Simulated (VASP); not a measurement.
# LaSb (Imm2) in VASP: notebook

The runs below take LaSb through single point, with r2SCAN, PBE.

Everything below comes from runs of VASP 6.6.1. Logs are shortened: lines on timing, memory, paths and dates and some standing lists are left out, and cuts for length are marked.

## 1. The cell of the first run

The structure is orthorhombic, space group Imm2 (No. 44). Conventional cell: a = 5.094 Å, b = 5.193 Å, c = 7.274 Å, α = 90.00°, β = 90.00°, γ = 90.00°. Within 4.1 Å of La (site symmetry mm2) lie 4 Sb at 3.15 Å. Within 4.1 Å of Sb (site symmetry mm2) lie 4 La at 3.15 Å.

## 2. Single point, r2SCAN (shear xy strain +1.9%)

POSCAR reads:

```
LaSb
1.0
    0.0349149355      3.6369724434      3.6369724434
    3.6369724434      0.0349149355      3.6369724434
    3.6718873788      3.6718873788     -0.0000000001
La Sb
1 1
Direct
    0.0021482158      0.0021482158     -0.0021482158
    0.2478517842      0.2478517842      0.2521482158
```

INCAR.step1 reads:

```
ALGO = Normal
EDIFF = 1E-4
ENCUT = 520
GGA = PE
ISMEAR = 0
LASPH = True
LCHARG = False
LREAL = False
LWAVE = True
NBANDS = 15
NELM = 100
PREC = Accurate
SIGMA = 0.01
```

INCAR.step2 reads:

```
ALGO = Normal
EDIFF = 1E-6
ENCUT = 520
ISIF = 2
ISMEAR = 0
ISTART = 1
LASPH = True
LCHARG = False
LMIXTAU = True
LREAL = False
LWAVE = False
METAGGA = R2SCAN
NBANDS = 15
NELM = 100
PREC = Accurate
SIGMA = 0.01
```

KPOINTS reads:

```
k-points
0
Gamma
  6 6 6
```

Potentials or basis: VASP PAW PBE potentials, release 64 (La, Sb).

The run is started by

```bash
> cat potpaw_PBE.64/La/POTCAR potpaw_PBE.64/Sb/POTCAR > POTCAR
> cp INCAR.step1 INCAR
> mpirun -np 1 vasp_std > vasp.out
> cp INCAR.step2 INCAR
> mpirun -np 1 vasp_std > vasp.out
```

OUTCAR:

```text
EDIFF = 1E-6
   ENCUT = 520
   ISIF = 2
   ISMEAR = 0
   ISTART = 1
   LASPH = True
   LREAL = False
   METAGGA = R2SCAN
   NELM = 100
   PREC = Accurate

 ion  position               nearest neighbor table
   1  0.002  0.002  0.998-   2 3.15   2 3.15   2 3.15   2 3.15
   2  0.248  0.248  0.252-   1 3.15   1 3.15   1 3.15   1 3.15

  LATTYP: Found a body centered orthorhombic cell.
 ALAT       =     5.0940785801
 B/A-ratio  =     1.0193861066
 C/A-ratio  =     1.4279216099

  Lattice vectors:

 A1 = (   3.6369724433,   0.0349149354,  -3.6369724435)
 A2 = (  -3.6369724434,  -0.0349149355,  -3.6369724434)
 A3 = (   0.0349149355,   3.6369724434,   3.6369724434)

Analysis of symmetry for initial positions (statically):
=====================================================================
 Subroutine PRICEL returns:
 Original cell was already a primitive cell.

 Routine SETGRP: Setting up the symmetry group for a
 body centered orthorhombic supercell.

 Subroutine GETGRP returns: Found  4 space group operations
 (whereof  4 operations were pure point group operations)
 out of a pool of  8 trial point group operations.

The static configuration has the point symmetry C_2v.

Analysis of symmetry for dynamics (positions and initial velocities):
=====================================================================
 Subroutine PRICEL returns:
 Original cell was already a primitive cell.

 Routine SETGRP: Setting up the symmetry group for a
 body centered orthorhombic supercell.

 Subroutine GETGRP returns: Found  4 space group operations
 (whereof  4 operations were pure point group operations)
 out of a pool of  8 trial point group operations.

The dynamic configuration has the point symmetry C_2v.

 Subroutine INISYM returns: Found  4 space group operations
 (whereof  4 operations are pure point group operations),
 and found     1 'primitive' translations

----------------------------------------------------------------------------------------

                                     Primitive cell

  volume of cell :      96.2077

  direct lattice vectors                    reciprocal lattice vectors
     0.034914936  3.636972443  3.636972443    -0.138809555  0.138809555  0.137476983
     3.636972443  0.034914936  3.636972443     0.138809555 -0.138809555  0.137476983
[... 94 lines left out ...]
   TEBEG  =    0.0;   TEEND  =   0.0 temperature during run
   PSTRESS=    0.0 pullay stress
   NELECT =      16.0000    total number of electrons
   NUPDOWN=      -1.0000    fix difference up-down
   EMIN   =  10.00;   EMAX   =-10.00  energy-range for DOS
   EFERMI =   0.00;   METHOD = LEGACY
   ISMEAR =     0;   SIGMA  =   0.01  broadening in eV -4-tet -1-fermi 0-gaus
   EFERMI_NEDOS =   21; number of points for ismear=-14 and -15
   IALGO  =     38    algorithm
   IMIX   =      4    mixing-type and parameters
     AMIX     =   0.40;   BMIX     =  1.00
     AMIX_MAG =   1.60;   BMIX_MAG =  1.00
  volume/ion in A,a.u.               =      48.10       324.62
  Fermi-wavevector in a.u.,A,eV,Ry     =   0.900281  1.701285 11.027606  0.810506
  Thomas-Fermi vector in A             =   2.023219
   LORBIT       =      0    0 simple, 1 ext, 2 COOP (PROOUT), +10 PAW based schemes
   METAGGA = R2SCAN    functional components
   LHFCALC =     F    Hartree Fock is set to
   AEXX    =    0.0000 exact exchange contribution
   IVDW    =     0    specifies the selected vdW correction
   LEPSILON=     F    determine dielectric tensor
   LRPA    =     F    only Hartree local field effects (RPA)
 non-spin polarized calculation
 Gauss-broadening in eV      SIGMA  =   0.01
  energy-cutoff  :      520.00
  volume of cell :       96.21
 maximum number of plane-waves:      2637
 NGX is ok and might be reduce to    40
   NGX = 19   NGY = 19   NGZ = 19

 number of electron      16.0000000 magnetization

 Free energy of the ion-electron system (eV)
  ---------------------------------------------------
  ext. energy  EPLUGINS =         0.00000000
  ---------------------------------------------------
  free energy    TOTEN  =       -57.37941882 eV

  energy without entropy =      -57.37941882  energy(sigma->0) =      -57.37941882

 E-fermi :   3.3159     XC(G=0):  -8.1313

 val. band max:        3.1825080494   @ k =   0.5000   0.5000   0.0000
 cond. band min:       4.7190822950   @ k =  -0.3333   0.5000   0.1667
 fundamental gap:      1.5365742457
 Fermi energy:         3.3158935659

 k-point     1 :       0.0000    0.0000    0.0000
  band No.  band energies     occupation
      1     -30.4365      2.00000
      2     -13.6561      2.00000
      3     -13.6561      2.00000
      4     -13.6559      2.00000
      5      -4.8633      2.00000
      6       2.1942      2.00000
      7       2.2313      2.00000
      8       2.2712      2.00000
      9       5.2215      0.00000
     10       5.8406      0.00000
     11       5.8439      0.00000
     12       5.8478      0.00000
     13       5.9404      0.00000
     14       5.9420      0.00000
[... 401 lines left out ...]
      2     -13.7803      2.00000
      3     -13.7010      2.00000
      4     -13.6893      2.00000
      5      -4.2886      2.00000
      6       1.6700      2.00000
      7       2.8614      2.00000
      8       3.0140      2.00000
      9       4.8398      0.00000
     10       5.6968      0.00000
     11       5.7835      0.00000
     12       5.8460      0.00000
     13       5.8691      0.00000
     14       5.9418      0.00000
     15       5.9897      0.00000

 [... further k-points ...]

------------------------ aborting loop because EDIFF is reached ----------------------------------------

  FORCE on cell =-STRESS in cart. coord.  units (eV):
  Direction    XX          YY          ZZ          XY          YZ          ZX
  --------------------------------------------------------------------------------------
  -------------------------------------------------------------------------------------
  Total        0.0030558      0.0030558     -0.0041663     -0.0540534      0.0000000      0.0000000
  in kB        0.0508895      0.0508895     -0.0693834     -0.9001680      0.0000000      0.0000000
  external PRESSURE =       0.0107985 kB  Pullay stress =       0.0000000 kB

 VOLUME and BASIS-vectors are now :
 -----------------------------------------------------------------------------
  energy-cutoff  :      520.00
  volume of cell :       96.21
      direct lattice vectors                 reciprocal lattice vectors
     0.034914936  3.636972443  3.636972443    -0.138809555  0.138809555  0.137476983
     3.636972443  0.034914936  3.636972443     0.138809555 -0.138809555  0.137476983
     3.671887379  3.671887379 -0.000000000     0.136169754  0.136169754 -0.137476983

 POSITION                                       TOTAL-FORCE (eV/Angst)
 -----------------------------------------------------------------------------------
      3.67189      3.67189      0.01563         0.000000      0.000000      0.000064
      1.83594      1.83594      1.80286        -0.000000     -0.000000     -0.000064
 -----------------------------------------------------------------------------------
    total drift:                               -0.000000     -0.000000     -0.001741

  FREE ENERGIE OF THE ION-ELECTRON SYSTEM (eV)
  ---------------------------------------------------
  free  energy   TOTEN  =       -57.3794188156 eV

  energy  without entropy=      -57.3794188156  energy(sigma->0) =      -57.37941882
```

Wall time 2.3 min (1 thread of Intel Xeon 6975P-C (Granite Rapids), shared host); peak memory 0.32 GiB.

Results:

| Quantity | Value |
| --- | --- |
| Free energy | -57.3794 eV |
| Pressure | 0.0 GPa |
| Band gap on the k mesh | 1.54 eV (least direct gap 1.55 eV) |

Caveat: the cell differs from its parent crystal (shear xy strain +1.9%); the cell is a generated zincblende structure, which needn't be the stable form of LaSb; the PAW data sets were made with another functional, which shifts forces and pressure a little; spin-orbit coupling is left out, which moves the levels of the heavy elements. A k mesh can miss the band edges.

(Continued in part 2 of 2.)
